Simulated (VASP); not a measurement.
All values below come from PBE GGA with D3 dispersion (Becke-Johnson damping), VASP's PBE PAW potentials (set 64) (plane waves; VASP).

VASP input:

### INCAR
```
# general
SYSTEM  = MoTe2 on Pt
PREC    = Normal
ENCUT   = 350
LREAL   = Auto
LASPH   = .True.
SYMPREC = 1E-4

# electronic loop
EDIFF   = 1E-6
NELM    = 100
NELMIN  = 4
ALGO    = Normal
LMAXMIX = 6

# smearing
ISMEAR  = 1
SIGMA   = 0.1

# functional
GGA     = PE
IVDW    = 12

# output
LWAVE   = .False.
LCHARG  = .False.
LORBIT  = 11
LVHAR   = .True.

# other
LDIPOL  = .True.
IDIPOL  = 3
DIPOL   = 0.5 0.5 0.5
```

File KPOINTS:
```
Automatic mesh
0
gamma
 4 4 1
0 0 0
```

File POSCAR:
```
MoTe2 on Pt
1.0
  7.0400000000   0.0000000000   0.0000000000
 -3.5200000000   6.0968190000   0.0000000000
  0.0000000000   0.0000000000  28.2913190000
Pt Te Mo
28 8 4
Direct
  0.0000000000   0.0000000000   0.2582478024
  0.1900835583   0.2386546267   0.3439187092
  0.2380804309   0.0471912418   0.4275832517
  0.0000000000   0.0000000000   0.5123290599
  0.1428654258   0.4284063254   0.2586600111
  0.3333330000   0.6666670000   0.3443441612
  0.3817005720   0.4773777059   0.4289096997
  0.1424893139   0.4258832315   0.5153083022
  0.2855408996   0.8571345742   0.2586600111
  0.4758641647   0.0949041070   0.3432698497
  0.5226222941   0.9043228661   0.4289096997
  0.2833939176   0.8575106861   0.5153083022
  0.4281557253   0.2855155333   0.2584407844
  0.6190399423   0.5241358353   0.3432698497
  0.6666670000   0.3333330000   0.4258107516
  0.4302931463   0.2868136659   0.5122856000
  0.5715936746   0.7144591004   0.2586600111
  0.7613453733   0.9514289316   0.3439187092
  0.8091108109   0.7619195691   0.4275832517
  0.5741167685   0.7166060824   0.5153083022
  0.7144844667   0.1426401920   0.2584407844
  0.9050958930   0.3809600577   0.3432698497
  0.9528087582   0.1908891891   0.4275832517
  0.7131863341   0.1434794804   0.5122856000
  0.8573598080   0.5718442747   0.2584407844
  0.0485710684   0.8099164417   0.3439187092
  0.0956771339   0.6182994280   0.4289096997
  0.8565205196   0.5697068537   0.5122856000
  0.1658169908   0.3324628289   0.7329853645
  0.1641867554   0.3344416321   0.6062408374
  0.1666468381   0.8341830092   0.7329853645
  0.1702558767   0.8358132446   0.6062408374
  0.6666670000   0.3333330000   0.7333286659
  0.6666670000   0.3333330000   0.6033073659
  0.6675371711   0.8333531619   0.7329853645
  0.6655583679   0.8297441233   0.6062408374
  0.3370600576   0.1690722499   0.6692535727
  0.3333330000   0.6666670000   0.6696682453
  0.8309277501   0.1679888077   0.6692535727
  0.8320111923   0.6629399424   0.6692535727
```

POTCAR, in this order: Pt Te Mo (PBE.64 set). Program: vasp_std. Read from the step before: WAVECAR.

What VASP printed:

### OUTCAR
```
 ion  position               nearest neighbor table
   1  0.000  0.000  0.258-  21 2.66  13 2.66  25 2.66   9 2.66  17 2.66   5 2.66  18 2.87  26 2.87
                             2 2.87
   2  0.190  0.239  0.344-  22 2.65   6 2.66  14 2.66  18 2.66  26 2.66  10 2.67  23 2.82   3 2.83
                             5 2.86   7 2.86  13 2.87   1 2.87
   3  0.238  0.047  0.428-  11 2.65  15 2.66  23 2.66  19 2.66  27 2.66   7 2.67  26 2.82   2 2.83
                            10 2.84   4 2.85  16 2.85  12 2.91
   4  0.000  0.000  0.512-  12 2.64  20 2.64   8 2.64  24 2.67  16 2.67  28 2.67   3 2.85  23 2.85
                            19 2.85  30 3.35  36 3.35  32 3.35
   5  0.143  0.428  0.259-  13 2.66   1 2.66  21 2.66  17 2.66   9 2.66  25 2.66  22 2.84   2 2.86
                             6 2.87
   6  0.333  0.667  0.344-  26 2.66  18 2.66   2 2.66  10 2.66  22 2.66  14 2.66  27 2.84  11 2.84
                             7 2.84   9 2.87   5 2.87  17 2.87
   7  0.382  0.477  0.429-  27 2.65  11 2.65  19 2.65  15 2.66  23 2.66   3 2.67  16 2.82   6 2.84
                             2 2.86  14 2.87   8 2.89  20 2.89
   8  0.142  0.426  0.515-   4 2.64  16 2.66  24 2.66  28 2.67  30 2.67  20 2.68  12 2.68   7 2.89
                            27 2.89  23 2.91
   9  0.286  0.857  0.259-  25 2.66   1 2.66  13 2.66  17 2.66   5 2.66  21 2.66  10 2.84  26 2.86
                             6 2.87
  10  0.476  0.095  0.343-  26 2.65   6 2.66  18 2.66  22 2.66  14 2.66   2 2.67  15 2.80   3 2.84
                             9 2.84  13 2.85  21 2.85  11 2.87
  11  0.523  0.904  0.429-  27 2.65   7 2.65   3 2.65  15 2.66  19 2.66  23 2.67  24 2.82   6 2.84
                            18 2.86  10 2.87  20 2.89  12 2.89
  12  0.283  0.858  0.515-   4 2.64  28 2.66  16 2.66  24 2.67  32 2.67  20 2.68   8 2.68  27 2.89
                            11 2.89   3 2.91
  13  0.428  0.286  0.258-   5 2.66   1 2.66   9 2.66  17 2.66  21 2.67  25 2.67  10 2.85  14 2.85
                             2 2.87
  14  0.619  0.524  0.343-  18 2.65   6 2.66   2 2.66  22 2.66  10 2.66  26 2.67  15 2.80  19 2.84
                            17 2.84  25 2.85  13 2.85   7 2.87
  15  0.667  0.333  0.426-  23 2.66   3 2.66  19 2.66  11 2.66  27 2.66   7 2.66  22 2.80  10 2.80
                            14 2.80  24 2.88  28 2.88  16 2.88
  16  0.430  0.287  0.512-  24 2.64  28 2.64   8 2.66  12 2.66  20 2.67   4 2.67   7 2.82   3 2.85
                            15 2.88  34 2.99  30 3.36
  17  0.572  0.714  0.259-  21 2.66   1 2.66  25 2.66   9 2.66   5 2.66  13 2.66  14 2.84  18 2.86
                             6 2.87
  18  0.761  0.951  0.344-  14 2.65   6 2.66  10 2.66  26 2.66   2 2.66  22 2.67  19 2.82  23 2.83
                            17 2.86  11 2.86  21 2.87   1 2.87
  19  0.809  0.762  0.428-   7 2.65  15 2.66   3 2.66  23 2.66  11 2.66  27 2.67  18 2.82  26 2.83
                            14 2.84   4 2.85  28 2.85  20 2.91
  20  0.574  0.717  0.515-   4 2.64  24 2.66  28 2.66  16 2.67  36 2.67  12 2.68   8 2.68  11 2.89
                             7 2.89  19 2.91
  21  0.714  0.143  0.258-  17 2.66   1 2.66   5 2.66   9 2.66  13 2.67  25 2.67  22 2.85  10 2.85
                            18 2.87
  22  0.905  0.381  0.343-   2 2.65   6 2.66  26 2.66  14 2.66  10 2.66  18 2.67  15 2.80  23 2.84
                             5 2.84  21 2.85  25 2.85  27 2.87
  23  0.953  0.191  0.428-  27 2.65  15 2.66   3 2.66  19 2.66   7 2.66  11 2.67   2 2.82  18 2.83
                            22 2.84   4 2.85  24 2.85   8 2.91
  24  0.713  0.143  0.512-  16 2.64  28 2.64  20 2.66   8 2.66  12 2.67   4 2.67  11 2.82  23 2.85
                            15 2.88  34 2.99  36 3.36
  25  0.857  0.572  0.258-   9 2.66   1 2.66  17 2.66   5 2.66  13 2.67  21 2.67  14 2.85  22 2.85
                            26 2.87
  26  0.049  0.810  0.344-  10 2.65   6 2.66  22 2.66  18 2.66   2 2.66  14 2.67   3 2.82  19 2.83
                             9 2.86  27 2.86  25 2.87   1 2.87
  27  0.096  0.618  0.429-   7 2.65  11 2.65  23 2.65  15 2.66   3 2.66  19 2.67  28 2.82   6 2.84
                            26 2.86  22 2.87  12 2.89   8 2.89
  28  0.857  0.570  0.512-  16 2.64  24 2.64  12 2.66  20 2.66   8 2.67   4 2.67  27 2.82  19 2.85
                            15 2.88  34 2.99  32 3.36
  29  0.166  0.332  0.733-  38 2.71  37 2.72  39 2.72  31 3.51  35 3.51  33 3.52  33 3.52  35 3.53
                            31 3.53  30 3.59
  30  0.164  0.334  0.606-   8 2.67  39 2.70  38 2.71  37 2.73   4 3.35  16 3.36  34 3.50  36 3.51
                            32 3.51  32 3.53  36 3.53  34 3.54  29 3.59
  31  0.167  0.834  0.733-  38 2.71  40 2.72  37 2.72  35 3.51  29 3.51  33 3.52  33 3.52  35 3.53
                            29 3.53  32 3.59
  32  0.170  0.836  0.606-  12 2.67  37 2.70  38 2.71  40 2.73   4 3.35  28 3.36  34 3.50  36 3.51
                            30 3.51  36 3.53  30 3.53  34 3.54  31 3.59
  33  0.667  0.333  0.733-  39 2.71  37 2.71  40 2.71  29 3.52  31 3.52  35 3.52  29 3.52  35 3.52
                            31 3.52  34 3.68
  34  0.667  0.333  0.603-  39 2.74  37 2.74  40 2.74  24 2.99  28 2.99  16 2.99  30 3.50  36 3.50
                            32 3.50  30 3.54  32 3.54  36 3.54  33 3.68
  35  0.668  0.833  0.733-  38 2.71  39 2.72  40 2.72  31 3.51  29 3.51  33 3.52  33 3.52  31 3.53
                            29 3.53  36 3.59
  36  0.666  0.830  0.606-  20 2.67  40 2.70  38 2.71  39 2.73   4 3.35  24 3.36  34 3.50  32 3.51
                            30 3.51  32 3.53  30 3.53  34 3.54  35 3.59
  37  0.337  0.169  0.669-  32 2.70  33 2.71  29 2.72  31 2.72  30 2.73  34 2.74  39 3.48  40 3.48
  LATTYP: Found a hexagonal cell.
...
```

### OSZICAR
```
       N       E                     dE             d eps       ncg     rms          rms(c)
DAV:   1    -0.235250772350E+03   -0.23525E+03   -0.67355E-02  2888   0.158E+00    0.288E+00
DAV:   2    -0.273647063305E+03   -0.38396E+02   -0.19423E+01  2927   0.281E+01    0.547E+01
DAV:   3    -0.235485225776E+03    0.38162E+02   -0.55725E+01  3133   0.263E+01    0.449E+00
DAV:   4    -0.235202671665E+03    0.28255E+00   -0.23310E+00  2184   0.387E+00    0.229E+00
DAV:   5    -0.235198490205E+03    0.41815E-02   -0.30507E-01  2056   0.171E+00    0.149E+00
DAV:   6    -0.235188648837E+03    0.98414E-02   -0.48796E-02  1976   0.879E-01    0.114E+00
DAV:   7    -0.235177048030E+03    0.11601E-01   -0.94187E-03  2008   0.401E-01    0.634E-01
DAV:   8    -0.235169714483E+03    0.73335E-02   -0.24843E-03  2224   0.240E-01    0.463E-01
DAV:   9    -0.235167111831E+03    0.26027E-02   -0.88082E-04  2088   0.985E-02    0.422E-01
DAV:  10    -0.235166227844E+03    0.88399E-03   -0.23749E-04  2040   0.531E-02    0.399E-01
DAV:  11    -0.235165714939E+03    0.51290E-03   -0.56186E-05  2080   0.283E-02    0.387E-01
DAV:  12    -0.235166156052E+03   -0.44111E-03   -0.19832E-05  1984   0.183E-02    0.399E-01
DAV:  13    -0.235159694730E+03    0.64613E-02   -0.23029E-03  2640   0.305E-01    0.225E-01
DAV:  14    -0.235158662524E+03    0.10322E-02   -0.10542E-03  2040   0.112E-01    0.179E-01
DAV:  15    -0.235158534220E+03    0.12830E-03   -0.34582E-04  1872   0.395E-02    0.133E-01
DAV:  16    -0.235158128616E+03    0.40560E-03   -0.28316E-04  2744   0.981E-02    0.823E-02
DAV:  17    -0.235158145672E+03   -0.17056E-04   -0.13090E-04  1832   0.294E-02    0.533E-02
DAV:  18    -0.235158125485E+03    0.20187E-04   -0.15568E-05  2032   0.178E-02    0.423E-02
DAV:  19    -0.235158110430E+03    0.15055E-04   -0.18487E-05  2352   0.230E-02    0.328E-02
DAV:  20    -0.235158111355E+03   -0.92516E-06   -0.11216E-05  1960   0.984E-03    0.208E-02
DAV:  21    -0.235158110969E+03    0.38592E-06   -0.34325E-06  1552   0.676E-03
   1 F= -.26032459E+03 E0= -.26032189E+03  d E =-.809113E-02
```

File OUTCAR:
```
------------------------ aborting loop because EDIFF is reached ----------------------------------------
 Edisp (eV)  -25.16648
  FORCE on cell =-STRESS in cart. coord.  units (eV):
  Direction    XX          YY          ZZ          XY          YZ          ZX
  --------------------------------------------------------------------------------------
  Total      31.03822    31.03822    -8.30206     0.00001     0.00000     0.00000
  in kB      40.95230    40.95230   -10.95386     0.00001     0.00000     0.00000
  external pressure =       23.65 kB  Pullay stress =        0.00 kB
  volume of cell :     1214.31
      direct lattice vectors                 reciprocal lattice vectors
     7.040000000  0.000000000  0.000000000     0.142045455  0.082009979  0.000000000
    -3.520000000  6.096819000  0.000000000     0.000000000  0.164019959  0.000000000
     0.000000000  0.000000000 28.291319000     0.000000000  0.000000000  0.035346532
 POSITION                                       TOTAL-FORCE (eV/Angst)
 -----------------------------------------------------------------------------------
      0.00000      0.00000      7.30617         0.000000      0.000000      0.028134
      0.49812      1.45503      9.72991        -0.008822     -0.011068     -0.003571
      1.50997      0.28772     12.09689         0.018399      0.001592      0.016512
      0.00000      0.00000     14.49446         0.000000      0.000000      0.049092
     -0.50222      2.61192      7.31783         0.005007      0.005445      0.081675
     -0.00000      4.06455      9.74195         0.000000     -0.000000      0.050590
      1.00680      2.91049     12.13442         0.015870      0.004177      0.056745
     -0.49598      2.59653     14.57875         0.018903      0.055647      0.063564
     -1.00691      5.22579      7.31783         0.002212     -0.007059      0.081675
      3.01602      0.57861      9.71156        -0.003488      0.013886     -0.032018
      0.49604      5.51349     12.13442        -0.011552      0.011656      0.056745
     -1.02334      5.22809     14.57875         0.038740     -0.044194      0.063564
      2.00920      1.74074      7.31163        -0.003490      0.002302      0.023708
      2.51308      3.19556      9.71156         0.013770     -0.003922     -0.032018
      3.52000      2.03227     12.04675         0.000000      0.000000     -0.015599
      2.01968      1.74865     14.49324         0.007072      0.032100      0.009467
      1.50912      4.35593      7.31783        -0.007219      0.001614      0.081675
      2.01084      5.80069      9.72991         0.013997     -0.002106     -0.003571
      3.01418      4.64529     12.09689        -0.007820     -0.016730      0.016512
      1.51933      4.36902     14.57875        -0.057643     -0.011453      0.063564
      4.52788      0.86965      7.31163        -0.000249     -0.004173      0.023708
      5.03090      2.32264      9.71156        -0.010282     -0.009964     -0.032018
      6.03584      1.16382     12.09689        -0.010578      0.015138      0.016512
      4.51578      0.87477     14.49324        -0.031335     -0.009926      0.009467
      4.02292      3.48643      7.31163         0.003738      0.001871      0.023708
     -2.50897      4.93791      9.72991        -0.005174      0.013174     -0.003571
     -1.50285      3.76966     12.13442        -0.004318     -0.015833      0.056745
      4.02454      3.47340     14.49324         0.024264     -0.022174      0.009467
     -0.00292      2.02697     20.73712        -0.016069     -0.001602     -0.011030
     -0.02136      2.03903     17.15135        -0.027886      0.017952     -0.047359
     -1.76313      5.08586     20.73712         0.006647      0.014717     -0.011030
     -1.74346      5.09580     17.15135         0.029490      0.015174     -0.047359
      3.52000      2.03227     20.74684         0.000000      0.000000      0.083084
      3.52000      2.03227     17.06836         0.000000      0.000000     -0.135227
      1.76606      5.08080     20.73712         0.009422     -0.013115     -0.011030
      1.76483      5.05880     17.15135        -0.001604     -0.033126     -0.047359
      1.77777      1.03080     18.93407         0.022480      0.020476     -0.139936
     -0.00000      4.06455     18.94580         0.000000      0.000000     -0.113345
      5.25841      1.02420     18.93407        -0.028972      0.009230     -0.139936
      3.52381      4.04182     18.93407         0.006493     -0.029706     -0.139936
 -----------------------------------------------------------------------------------
    total drift:                               -0.007454      0.004286      0.044432
  FREE ENERGIE OF THE ION-ELECTRON SYSTEM (eV)
  ---------------------------------------------------
  free  energy   TOTEN  =      -260.3245902485 eV

  energy  without entropy=     -260.3164991155  energy(sigma->0) =     -260.32189320

 total charge

# of ion       s       p       d       tot
------------------------------------------
    1        0.680   0.544   8.039   9.263
    2        0.653   0.648   8.076   9.377
    3        0.663   0.651   8.076   9.391
    4        0.666   0.577   8.122   9.364
    5        0.680   0.548   8.037   9.264
    6        0.654   0.648   8.072   9.375
    7        0.662   0.649   8.078   9.389
    8        0.666   0.628   8.096   9.391
    9        0.680   0.548   8.037   9.264
   10        0.655   0.652   8.075   9.382
   11        0.662   0.649   8.078   9.389
   12        0.666   0.628   8.096   9.391
   13        0.678   0.546   8.040   9.264
   14        0.655   0.652   8.075   9.382
   15        0.664   0.653   8.083   9.400
   16        0.669   0.589   8.121   9.379
   17        0.680   0.548   8.037   9.264
   18        0.653   0.648   8.076   9.377
   19        0.663   0.651   8.076   9.391
   20        0.666   0.628   8.096   9.391
   21        0.678   0.546   8.040   9.264
   22        0.655   0.652   8.075   9.382
   23        0.663   0.651   8.076   9.391
   24        0.669   0.589   8.121   9.379
   25        0.678   0.546   8.040   9.264
   26        0.653   0.648   8.076   9.377
   27        0.662   0.649   8.078   9.389
   28        0.669   0.589   8.121   9.379
   29        1.384   1.978   0.061   3.423
   30        1.374   1.930   0.103   3.406
   31        1.384   1.978   0.061   3.423
   32        1.374   1.930   0.103   3.406
   33        1.384   1.982   0.063   3.428
   34        1.385   1.890   0.100   3.374
   35        1.384   1.978   0.061   3.423
   36        1.374   1.930   0.103   3.406
   37        0.355   0.429   4.406   5.190
   38        0.361   0.442   4.423   5.226
   39        0.355   0.429   4.406   5.190
   40        0.355   0.429   4.406   5.190
--------------------------------------------------
tot         31.108  34.480 244.412 310.000
```
(Selected blocks of OUTCAR.)

This is a single-point run at fixed geometry: the electronic loop converged, but the atoms are not fully relaxed, with forces of up to 0.14 eV/Å left.

The cell is a stack of two materials on one in-plane lattice. The Pt is squeezed in plane to fit the MoTe2, with neighbours at about 2.66 Å within a layer, shorter than in bulk Pt, so the values are those of a strained metal slab.
